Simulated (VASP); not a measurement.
OSZICAR of a VASP run on Mg$_{2}$Si (space group Fm-3m):

**OSZICAR**
```
       N       E                     dE             d eps       ncg     rms          rms(c)
DAV:   1     0.437737541932E+01    0.43774E+01   -0.23818E+03   320   0.580E+02
DAV:   2    -0.917956373842E+01   -0.13557E+02   -0.13356E+02   472   0.596E+01
DAV:   3    -0.946430024178E+01   -0.28474E+00   -0.28474E+00   392   0.100E+01
DAV:   4    -0.946552062118E+01   -0.12204E-02   -0.12204E-02   512   0.844E-01
DAV:   5    -0.946552360949E+01   -0.29883E-05   -0.29883E-05   408   0.283E-02    0.351E+00
DAV:   6    -0.897650373604E+01    0.48902E+00   -0.12252E+00   352   0.461E+00    0.198E+00
DAV:   7    -0.890783104014E+01    0.68673E-01   -0.39718E-01   400   0.282E+00    0.919E-01
DAV:   8    -0.890770071726E+01    0.13032E-03   -0.10692E-02   352   0.764E-01    0.227E-01
DAV:   9    -0.890769990694E+01    0.81032E-06   -0.12109E-04   488   0.834E-02    0.155E-01
DAV:  10    -0.890778058465E+01   -0.80678E-04   -0.17338E-04   352   0.782E-02    0.597E-02
DAV:  11    -0.890777622326E+01    0.43614E-05   -0.60691E-06   408   0.134E-02    0.341E-02
DAV:  12    -0.890777455591E+01    0.16673E-05   -0.12346E-05   336   0.164E-02    0.449E-03
DAV:  13    -0.890777463668E+01   -0.80770E-07   -0.42208E-07   240   0.413E-03
   1 F= -.89077746E+01 E0= -.89077746E+01  d E =-.890777E+01
       N       E                     dE             d eps       ncg     rms          rms(c)
DAV:   1    -0.890939578487E+01   -0.16212E-02   -0.17753E-02   400   0.739E-01    0.112E-01
DAV:   2    -0.890885505331E+01    0.54073E-03   -0.14939E-03   352   0.184E-01    0.572E-02
DAV:   3    -0.890875459158E+01    0.10046E-03   -0.46993E-04   400   0.963E-02    0.125E-02
DAV:   4    -0.890874732829E+01    0.72633E-05   -0.10806E-05   336   0.243E-02    0.852E-03
DAV:   5    -0.890874318091E+01    0.41474E-05   -0.78769E-07   256   0.764E-03    0.290E-03
DAV:   6    -0.890874329313E+01   -0.11222E-06   -0.41871E-08   168   0.154E-03
   2 F= -.89087433E+01 E0= -.89087433E+01  d E =-.968656E-03
```

### Question
Which electronic solver shows in the log?

### Answer
It is blocked Davidson (ALGO = Normal, or the opening steps of other solvers). The INCAR had ALGO = Normal.

### Question
Can the final energy be trusted as converged?

### Answer
The calculation finished and met its thresholds. It stopped with EDIFF = 1E-6, NELM = 100, NSW = 60 and EDIFFG = -0.01 after 2 ionic steps (PBE GGA, plane waves, VASP's PBE PAW potentials (set 64)).

The structure comes from a computed database's Mg2Si entry (Fm-3m); how it stands against other phases isn't given here. This run relaxes it. Symmetry was kept, so distortions that lower it aren't found.
